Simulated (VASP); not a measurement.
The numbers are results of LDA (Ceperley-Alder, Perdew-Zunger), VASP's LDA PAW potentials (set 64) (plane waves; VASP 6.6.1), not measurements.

Input for VASP

POSCAR:
```
HfS2
1
    1.8509370000    -3.2059170000     0.0000000000
    1.8509370000     3.2059170000     0.0000000000
    0.0000000000     0.0000000000     5.9658300000
Hf S
1 2
Direct
  0.0000000000   0.0000000000   0.0000000000
  0.3333330000   0.6666670000   0.2500000000
  0.6666670000   0.3333330000   0.7500000000
```

### INCAR
```
# general
SYSTEM  = HfS2
PREC    = Accurate
ENCUT   = 300
LREAL   = .FALSE.   # projection in real space or not
LASPH   = .TRUE.

# electronic loop
EDIFF   = 1E-6   # SCF stop (eV)
NELM    = 100   # most electronic steps
ALGO    = Normal   # blocked Davidson
LMAXMIX = 6

# smearing
ISMEAR  = -1
SIGMA   = 0.02

# ions
ISIF    = 2

# output
LWAVE   = .FALSE.
LCHARG  = .FALSE.
```

### KPOINTS
```
Automatic mesh
0
Gamma
8 8 5
0 0 0
```

POTCAR, in this order: Hf_pv S (LDA.64 set). Program: vasp_std.

Output

### OUTCAR
```
 ion  position               nearest neighbor table
   1  0.000  0.000  0.000-   2 2.61   3 2.61   3 2.61   2 2.61   3 2.61   2 2.61
   2  0.333  0.667  0.250-   1 2.61   1 2.61   1 2.61
   3  0.667  0.333  0.750-   1 2.61   1 2.61   1 2.61
  LATTYP: Found a hexagonal cell.
 ALAT       =     3.7018740644
 C/A-ratio  =     1.6115702199
 Subroutine PRICEL returns:
 Original cell was already a primitive cell.
 Subroutine GETGRP returns: Found 12 space group operations
The static configuration has the point symmetry D_3d.
The dynamic configuration has the point symmetry D_3d.
 Subroutine INISYM returns: Found 12 space group operations
 Subroutine IBZKPT returns following result:
 Found     40 irreducible k-points:

 Following reciprocal coordinates:
            Coordinates               Weight
  0.000000  0.000000  0.000000      1.000000
  0.125000  0.000000  0.000000      6.000000
  0.250000  0.000000  0.000000      6.000000
  0.375000 -0.000000  0.000000      6.000000
  0.500000  0.000000  0.000000      3.000000
  0.125000  0.125000  0.000000      6.000000
  0.250000  0.125000  0.000000     12.000000
...
```

OSZICAR:
```
       N       E                     dE             d eps       ncg     rms          rms(c)
DAV:   1     0.572638786637E+02    0.57264E+02   -0.84076E+03  1304   0.838E+02
DAV:   2    -0.231419923786E+02   -0.80406E+02   -0.78783E+02  1557   0.196E+02
DAV:   3    -0.265869012242E+02   -0.34449E+01   -0.34393E+01  1634   0.395E+01
DAV:   4    -0.266301320415E+02   -0.43231E-01   -0.43208E-01  1657   0.499E+00
DAV:   5    -0.266309861691E+02   -0.85413E-03   -0.85399E-03  1676   0.620E-01    0.441E+01
DAV:   6    -0.247440504539E+02    0.18869E+01   -0.70834E+00  1459   0.124E+01    0.347E+01
DAV:   7    -0.246180144153E+02    0.12604E+00   -0.11715E+00  1634   0.699E+00    0.546E+00
DAV:   8    -0.246063701269E+02    0.11644E-01   -0.83613E-02  1543   0.192E+00    0.150E+00
DAV:   9    -0.246008338702E+02    0.55363E-02   -0.26957E-02  1578   0.102E+00    0.433E-01
DAV:  10    -0.246010027293E+02   -0.16886E-03   -0.33445E-03  1641   0.353E-01    0.201E-01
DAV:  11    -0.246010036686E+02   -0.93937E-06   -0.82913E-05  1738   0.657E-02    0.245E-01
DAV:  12    -0.246009852102E+02    0.18458E-04   -0.90100E-05  1564   0.553E-02    0.157E-02
DAV:  13    -0.246009856548E+02   -0.44460E-06   -0.51541E-06  1655   0.162E-02
   1 F= -.24600986E+02 E0= -.24600986E+02  d E =-.679250E-11
```

File OUTCAR:
```
------------------------ aborting loop because EDIFF is reached ----------------------------------------
  FORCE on cell =-STRESS in cart. coord.  units (eV):
  Direction    XX          YY          ZZ          XY          YZ          ZX
  --------------------------------------------------------------------------------------
  Total       -4.7633843     -4.7633845     -4.1638703     -0.0000000      0.0000000      0.0000000
  in kB     -107.7907327   -107.7907377    -94.2243162     -0.0000000      0.0000000      0.0000000
  external PRESSURE =    -103.2685955 kB  Pullay stress =       0.0000000 kB
  volume of cell :       70.80
      direct lattice vectors                 reciprocal lattice vectors
     1.850937000 -3.205917000  0.000000000     0.270133451 -0.155961617  0.000000000
     1.850937000  3.205917000  0.000000000     0.270133451  0.155961617  0.000000000
     0.000000000  0.000000000  5.965830000     0.000000000  0.000000000  0.167621270
  FREE ENERGIE OF THE ION-ELECTRON SYSTEM (eV)
  ---------------------------------------------------
  free  energy   TOTEN  =       -24.6009856548 eV

  energy  without entropy=      -24.6009856548  energy(sigma->0) =      -24.60098565
```
(Selected blocks of OUTCAR.)

**OUTCAR**
```
 val. band max:        2.7670251326   @ k =   0.0000   0.0000   0.0000

 cond. band min:       3.6515518035   @ k =   0.5000   0.0000   0.4000


 Fermi energy:         3.1757689122

 k-point     1 :       0.0000    0.0000    0.0000
  band No.  band energies     occupation
      1     -28.1266      2.00000
      2     -28.0417      2.00000
      3     -28.0417      2.00000
      4     -10.0335      2.00000
      5      -8.4970      2.00000
      6      -1.8742      2.00000
      7       0.1577      2.00000
      8       0.1577      2.00000
      9       2.6247      2.00000
     10       2.6247      2.00000
     11       2.7670      2.00000
     12       4.5074      0.00000
     13       4.5074      0.00000
     14       4.9869      0.00000
     15       7.4832      0.00000

 k-point     2 :       0.1250    0.0000    0.0000
  band No.  band energies     occupation
      1     -28.1224      2.00000
      2     -28.0639      2.00000
      3     -28.0468      2.00000
      4      -9.8732      2.00000
      5      -8.5163      2.00000
      6      -1.6616      2.00000
      7      -0.0286      2.00000
      8       0.2399      2.00000
      9       1.6190      2.00000
     10       2.2479      2.00000
     11       2.7203      2.00000
     12       4.4666      0.00000
     13       4.9435      0.00000
     14       5.2675      0.00000
     15       7.3444      0.00000

 k-point     3 :       0.2500    0.0000    0.0000
  band No.  band energies     occupation
      1     -28.1182      2.00000
      2     -28.1116      2.00000
      3     -28.0592      2.00000
      4      -9.4566      2.00000
      5      -8.5613      2.00000
      6      -1.1360      2.00000
      7      -0.3032      2.00000
      8       0.1370      2.00000
      9       0.3972      2.00000
     10       1.7181      2.00000
     11       2.2145      2.00000
     12       4.1292      0.00000
     13       5.5992      0.00000
     14       5.8067      0.00000
     15       7.7794      0.00000
...
```

At this cut-off the stress carries a Pulay error, which pulls relaxed volumes low. Unless said otherwise, spin-orbit coupling is left out, though it shifts the bands of the heavy elements here.

The structure is a typed HfS2 crystal. The cell was not relaxed at this level.
